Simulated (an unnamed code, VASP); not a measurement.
**SrTl2Ge2: VASP beside the unnamed code**

```
Ge Tl Sr
1.0
     0.00000    4.76280    0.00000
     4.76280    0.00000    0.00000
     2.38140    2.38140   -5.80633
Ge Tl Sr
2 2 1
Direct
  0.38600 0.38600 0.22800
  0.61400 0.61400 0.77200
  0.75000 0.25000 0.50000
  0.25000 0.75000 0.50000
  0.00000 0.00000 0.00000
```

The cell was built by a generator and needn't be a form met in nature.

Alike in both runs: task single point; functional PBE; k mesh 4 × 4 × 4; no spin polarisation.

|  | VASP | unnamed code |
| --- | --- | --- |
| version | VASP 6.6.1 | unnamed code |
| potentials or method | VASP PAW PBE potentials, release 64 (Ge_d, Tl_d, Sr_sv) | PAW plane waves |
| plane-wave cutoff (eV) | 520 | 420 |
| occupations | fermi-dirac, width 0.1 eV | fermi-dirac |
| valence electrons in the cell | 64 | 64 |

VASP gave:

```
gap on the k mesh at the Fermi level (eV)       : none
pressure (GPa)                                  : 4.4
largest component of the traceless stress (GPa) : 0.42
rms of the force components (eV/Å)              : 0.333
```

Q: What did the unnamed code give for the same quantities?

A: gap on the k mesh at the Fermi level (eV): none; pressure (GPa): 4.4; largest component of the traceless stress (GPa): 0.41; rms of the force components (eV/Å): 0.332.

Atom by atom the forces differ by 0.001 eV/Å (rms over components). A gap of «none» marks a metal or a gap that the smearing closes.

The runs have no spin-orbit coupling, so splittings on Tl are missing.

Run times:

- unnamed code: 4 s of wall time on 1 thread of an Intel Xeon 6975P-C (Granite Rapids), started by `dft run input.yaml --threads 1 --pin off --max-ram 2560MiB --backend cpu --events-out ev --progress --plain --runs-dir out`.

Each time is that of a single run on a host shared with other jobs, which can slow it. A run may also have computed things that aren't shown. The unnamed code was a development build.
